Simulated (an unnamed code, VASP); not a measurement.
## Mo (Mo(110)) in two plane-wave programs

One calculation is typed for both programs; each brings its own data sets and cutoff. How far apart do they land?

Calculated with the unnamed code; plane waves, with VASP 6.6.1 beside it; band structure at r2SCAN.

### 1. The structure

The cell holds 7 atoms: 7 Mo. Its edges and angles: a = 2.728 Å, b = 2.728 Å, c = 31.364 Å, α = 90.0°, β = 90.0°, γ = 70.5°. Vacuum lies along c.

Coordinates:

```cif
data_structure
_symmetry_space_group_name_H-M 'P 1'
_symmetry_Int_Tables_number 1
_cell_length_a 2.7280
_cell_length_b 2.7280
_cell_length_c 31.3643
_cell_angle_alpha 90.000
_cell_angle_beta 90.000
_cell_angle_gamma 70.529
_cell_volume 220.06
loop_
_atom_site_label
_atom_site_type_symbol
_atom_site_fract_x
_atom_site_fract_y
_atom_site_fract_z
_atom_site_occupancy
Mo1 Mo 0.00000 0.00000 0.28695 1
Mo2 Mo 0.50000 0.50000 0.35797 1
Mo3 Mo 0.00000 0.00000 0.42898 1
Mo4 Mo 0.50000 0.50000 0.50000 1
Mo5 Mo 0.00000 0.00000 0.57102 1
Mo6 Mo 0.50000 0.50000 0.64203 1
Mo7 Mo 0.00000 0.00000 0.71305 1
```

### 2. VASP: band structure, r2SCAN

With cell and atoms fixed, the geometry can't cause a difference; cores, projectors, grids and the points listed under the comparison can.

Lines of VASP's logs that name or quote its potential files are left out.

The input, INCAR:

```
SYSTEM = Mo
PREC = Normal
ENCUT = 300
EDIFF = 1E-06
NELM = 120
ISMEAR = -1
SIGMA = 0.1
LREAL = .FALSE.
ALGO = Normal
METAGGA = R2SCAN
LASPH = .TRUE.
NBANDS = 39
LORBIT = 11
LWAVE = .FALSE.
LCHARG = .TRUE.
IDIPOL = 3
LDIPOL = .TRUE.
DIPOL = 0.5 0.5 0.5
LVHAR = .TRUE.
LVACPOTAV = .TRUE.
LELF = .TRUE.
NEDOS = 1500
```

The input, POSCAR:

```
Mo
1.0
    2.2273863607     -1.5750000000      0.0000000000
    2.2273863607      1.5750000000      0.0000000000
    0.0000000000      0.0000000000     31.3643181644
Mo
7
Direct
    0.0000000000      0.0000000000      0.2869502838
    0.5000000000      0.5000000000      0.3579668559
    0.0000000000      0.0000000000      0.4289834279
    0.5000000000      0.5000000000      0.5000000000
    0.0000000000      0.0000000000      0.5710165721
    0.5000000000      0.5000000000      0.6420331441
    0.0000000000      0.0000000000      0.7130497162
```

The input, KPOINTS:

```
Automatic mesh
0
Gamma
16 16 1
0 0 0
```

The input, KPOINTS_OPT:

```
Line mode
14
Line-mode
Reciprocal
  0.00000000   0.00000000   0.00000000 GAMMA
  0.37500000  -0.37500000   0.00000000 X

  0.37500000  -0.37500000   0.00000000 X
  0.62500000   0.37500000   0.00000000 A1

  0.62500000   0.37500000   0.00000000 A1
  0.50000000   0.50000000   0.00000000 Y

  0.50000000   0.50000000   0.00000000 Y
  0.00000000   0.00000000   0.00000000 GAMMA
```

Potentials, in the order of the species: Mo (PBE family, release 64).

Launch:

```bash
$ mpirun -np 2 vasp_std
```

Numbers of over 12 decimals in the logs are rounded to 6 here.

Log:

```text
[banner, memory and clock lines left out]
running    2 mpi-ranks, on    1 nodes
 distrk:  each k-point on    2 cores,    1 groups
 distr:  one band on    1 cores,    2 groups

 POSCAR found type information on POSCAR Mo
 POSCAR found :  1 types and       7 ions
|                                                                             |
|               ----> ADVICE to this user running VASP <----                  |
|                                                                             |
|     You enforced a specific xc type in the INCAR file but a different       |
|     [... a line on the potential file left out ...]
|     I HOPE YOU KNOW WHAT YOU ARE DOING!                                     |
|                                                                             |

 LDA part: xc-table for (None), standard interpolation
|                                                                             |
|           W    W    AA    RRRRR   N    N  II  N    N   GGGG   !!!           |
|           W    W   A  A   R    R  NN   N  II  NN   N  G    G  !!!           |
|           W    W  A    A  R    R  N N  N  II  N N  N  G       !!!           |
|           W WW W  AAAAAA  RRRRR   N  N N  II  N  N N  G  GGG   !            |
|           WW  WW  A    A  R   R   N   NN  II  N   NN  G    G                |
|           W    W  A    A  R    R  N    N  II  N    N   GGGG   !!!           |
|                                                                             |
|     The number of bands has been changed from the values supplied in        |
|     The orbitals not found in the WAVECAR file will be initialized with     |
|     random numbers, which is usually adequate. For correlated               |
|     calculations, however, you should redo the groundstate calculation.     |
|     I found NBANDS = 39. Now, NBANDS = 40.                                  |
|                                                                             |

 POSCAR, INCAR and KPOINTS ok, starting setup
 FFT: planning ... GRIDC
 FFT: planning ... GRID_SOFT
 FFT: planning ... GRID
 WAVECAR not read
 entering main loop
       N       E                     dE             d eps       ncg     rms          rms(c)
DAV:   1     0.115012747738E+02    0.11501E+02   -0.12688E+04  5888   0.569E+02
DAV:   2    -0.175077096080E+03   -0.18658E+03   -0.16916E+03  7528   0.165E+02
DAV:   3    -0.186176751387E+03   -0.11100E+02   -0.10308E+02  7496   0.366E+01
DAV:   4    -0.186496210691E+03   -0.31946E+00   -0.31522E+00  6936   0.642E+00
DAV:   5    -0.186505119293E+03   -0.89086E-02   -0.88811E-02  7952   0.933E-01    0.366E+01
DAV:   6    -0.191787935365E+03   -0.52828E+01   -0.44084E+01  8120   0.234E+01    0.240E+01
DAV:   7    -0.282850855016E+03   -0.91063E+02   -0.37866E+02  9392   0.786E+01    0.540E+01
DAV:   8    -0.206776330844E+03    0.76075E+02   -0.15372E+02  7176   0.367E+01    0.268E+01
DAV:   9    -0.181894480622E+03    0.24882E+02   -0.52410E+01  8336   0.295E+01    0.970E+00
DAV:  10    -0.179985452392E+03    0.19090E+01   -0.12608E+01  7480   0.139E+01    0.534E+00
DAV:  11    -0.180358081602E+03   -0.37263E+00   -0.87023E-01  6976   0.438E+00    0.487E+00
DAV:  12    -0.180337704374E+03    0.20377E-01   -0.42542E-02  7408   0.836E-01    0.477E+00
DAV:  13    -0.180215252840E+03    0.12245E+00   -0.95083E-02  7296   0.115E+00    0.390E+00
DAV:  14    -0.180125251142E+03    0.90002E-01   -0.26289E-01  7160   0.187E+00    0.200E+00
[...]
DAV:  20    -0.180100289659E+03   -0.24150E-03   -0.21098E-04  7312   0.543E-02    0.797E-02
DAV:  21    -0.180100508617E+03   -0.21896E-03   -0.16236E-04  7312   0.489E-02    0.172E-02
DAV:  22    -0.180100598264E+03   -0.89647E-04   -0.24880E-05  7008   0.250E-02    0.135E-02
DAV:  23    -0.180100657273E+03   -0.59009E-04   -0.19236E-05  6760   0.168E-02    0.918E-03
DAV:  24    -0.180100735831E+03   -0.78558E-04   -0.11922E-05  6688   0.136E-02    0.978E-03
DAV:  25    -0.180100748218E+03   -0.12386E-04   -0.38713E-06  6488   0.109E-02    0.563E-03
DAV:  26    -0.180100745737E+03    0.24805E-05   -0.28390E-06  5832   0.906E-03    0.379E-03
DAV:  27    -0.180100744742E+03    0.99557E-06   -0.52561E-07  4608   0.433E-03
|                                                                             |
|           W    W    AA    RRRRR   N    N  II  N    N   GGGG   !!!           |
|           W    W   A  A   R    R  NN   N  II  NN   N  G    G  !!!           |
|           W    W  A    A  R    R  N N  N  II  N N  N  G       !!!           |
|           W WW W  AAAAAA  RRRRR   N  N N  II  N  N N  G  GGG   !            |
|           WW  WW  A    A  R   R   N   NN  II  N   NN  G    G                |
|           W    W  A    A  R    R  N    N  II  N    N   GGGG   !!!           |
|                                                                             |
|     Did not find any points to average over, which means that no vacuum     |
|     field-free region was found. Please increase the size of  your cell     |
|     in the dimension of the dipole correction to obtain accurate            |
|     workfunction values.                                                    |
|                                                                             |

   1 F= -.18010074E+03 E0= -.18001846E+03  d E =-.164576E+00
 Start KPOINTS_OPT (optional k-point list driver)
k-point batch [1-56\56]
       N       E                     dE             ncg
DAV:   1     0.697709006501E+04   -0.53421E+05     4552
DAV:   2    -0.337560784161E+04   -0.10353E+05     5848
DAV:   3    -0.398595709048E+04   -0.61035E+03     5768
DAV:   4    -0.400230523556E+04   -0.16348E+02     5528
DAV:   5    -0.400274033254E+04   -0.43510E+00     5904
DAV:   6    -0.400274967939E+04   -0.93468E-02     5840
DAV:   7    -0.400274992130E+04   -0.24191E-03     5888
DAV:   8    -0.400274992788E+04   -0.65796E-05     4368
DAV:   9    -0.400274992831E+04   -0.42374E-06     3736
```

Hardware: 2 MPI ranks of Intel Xeon 6975P-C (Granite Rapids), shared host.

From OUTCAR (step 2):

```text
ion  position               nearest neighbor table
   1  0.000  0.000  0.287-   2 2.73   2 2.73   2 3.15   2 3.15
   2  0.500  0.500  0.358-   3 2.73   3 2.73   1 2.73   1 2.73   3 3.15   3 3.15   1 3.15   1 3.15

  LATTYP: Found a base centered orthorhombic cell.
 ALAT       =     3.1500000000
 B/A-ratio  =     1.4142135623
 C/A-ratio  =     9.9569264014

 Subroutine GETGRP returns: Found  8 space group operations
 (whereof  8 operations were pure point group operations)

The static configuration has the point symmetry D_2h.

 Found     73 irreducible k-points:

   k-points           NKPTS =     73   k-points in BZ     NKDIM =     73   number of bands    NBANDS=     40

   dimension x,y,z NGX =    12 NGY =   12 NGZ =  140
   dimension x,y,z NGXF=    24 NGYF=   24 NGZF=  280

   ENCUT  =  300.0 eV  22.05 Ry    4.70 a.u.   3.85  3.85 44.29*2*pi/ulx,y,z

   NELECT =      42.0000    total number of electrons

 k-points in reciprocal lattice and weights: Automatic mesh
   0.00000000  0.00000000  0.00000000       0.004
   0.06250000  0.00000000  0.00000000       0.016
   0.12500000  0.00000000  0.00000000       0.016
   0.18750000  0.00000000  0.00000000       0.016
   0.25000000  0.00000000  0.00000000       0.016
   0.31250000  0.00000000  0.00000000       0.016
   0.37500000  0.00000000  0.00000000       0.016
   0.43750000  0.00000000  0.00000000       0.016
   0.50000000  0.00000000  0.00000000       0.008
[...]
-0.43750000  0.43750000  0.00000000       0.008
   0.50000000  0.50000000  0.00000000       0.004

 dipolmoment           0.000000      0.000000     -0.000000 electrons x Angstroem

 average (electrostatic) potential at core
       1 -46.8345       2 -46.9995       3 -46.9225       4 -46.9390       5 -46.9225
       6 -46.9995       7 -46.8345

 E-fermi :   1.0730

 k-point     1 :       0.0000    0.0000    0.0000
  band No.  band energies     occupation
    ...
     18      -0.3937      2.00000
     19      -0.1991      1.99999
     20      -0.0360      1.99997
     21       0.3534      1.99850
     22       0.8462      1.81246
     23       1.2495      0.29236
     24       1.7076      0.00350
     25       2.3359      0.00001
     26       2.3454      0.00001
     27       2.3808      0.00000
    ...

 k-point     2 :       0.0625    0.0000    0.0000
  band No.  band energies     occupation
    ...
     18      -0.3413      2.00000
     19      -0.1971      1.99999
     20      -0.0853      1.99998
     21       0.5115      1.99274
     22       0.6162      1.97945
     23       1.4015      0.07215
     24       1.4231      0.05857
     25       1.8820      0.00061
     26       2.2334      0.00002
     27       2.2913      0.00001
    ...

 k-point     3 :       0.1250    0.0000    0.0000
  band No.  band energies     occupation
    ...
     20       0.0437      1.99993
     21       0.3383      1.99871
     22       0.6497      1.97139
     23       1.0494      1.11766
     24       1.0682      1.02389
     25       1.8542      0.00081
     26       2.0884      0.00008
     27       2.1353      0.00005
     28       2.3481      0.00001
     29       2.3846      0.00000
    ...

  Total       -6.6026796     -5.9127867     -4.2184539      0.0000000      0.0000000      0.0000000
  in kB      -48.0716294    -43.0487786    -30.7129783      0.0000000      0.0000000      0.0000000
  external PRESSURE =     -40.6111288 kB  Pullay stress =       0.0000000 kB

  energy-cutoff  :      300.00
  volume of cell :      220.06
      direct lattice vectors                 reciprocal lattice vectors
     2.227386361 -1.575000000  0.000000000     0.224478343 -0.317460317  0.000000000
     2.227386361  1.575000000  0.000000000     0.224478343  0.317460317  0.000000000
     0.000000000  0.000000000 31.364318164     0.000000000  0.000000000  0.031883365

 POSITION                                       TOTAL-FORCE (eV/Angst)
 -----------------------------------------------------------------------------------
      0.00000      0.00000      9.00000        -0.000000      0.000000      0.756078
      2.22739      0.00000     11.22739         0.000000      0.000000     -0.689098
      0.00000      0.00000     13.45477         0.000000      0.000000     -0.012119
      2.22739      0.00000     15.68216         0.000000      0.000000      0.000000
      0.00000      0.00000     17.90955        -0.000000      0.000000      0.012119
      2.22739      0.00000     20.13693         0.000000      0.000000      0.689098
      0.00000      0.00000     22.36432         0.000000      0.000000     -0.756078
 -----------------------------------------------------------------------------------
    total drift:                                0.000000     -0.000000     -0.000000

  FREE ENERGIE OF THE ION-ELECTRON SYSTEM (eV)
  ---------------------------------------------------
  free  energy   TOTEN  =      -180.1007447416 eV

  energy  without entropy=     -179.9361689863  energy(sigma->0) =     -180.01845686

 vacuum level on the upper side and lower side of the slab         5.793         5.793

 total charge
# of ion       s       p       d       tot
------------------------------------------
    1        0.495   0.409   4.273   5.177
    2        0.519   0.566   4.336   5.421
    3        0.520   0.572   4.342   5.433
    4        0.522   0.578   4.328   5.428
    5        0.520   0.572   4.342   5.433
    6        0.519   0.566   4.336   5.421
    7        0.495   0.409   4.273   5.177
--------------------------------------------------
tot          3.590   3.671  30.230  37.491

[... 3 further parts left out ...]
```

The data set Mo keeps the semicore shell frozen, which is cheaper and a little less accurate.

(Part 1 of 2 ends here.)

[Lines on the potential files, build, host, timing and source positions are cut from VASP's logs without a mark.]

[Logs are printed without paths, hosts, clocks, repeated set-up lines and the standing remarks that a program may print on its own settings, such as how far it seeks lower states.]

[Hosts, paths, dates, database ids (printed as entryN), source tags and the programs' standing remarks are cut or masked in the printed files.]
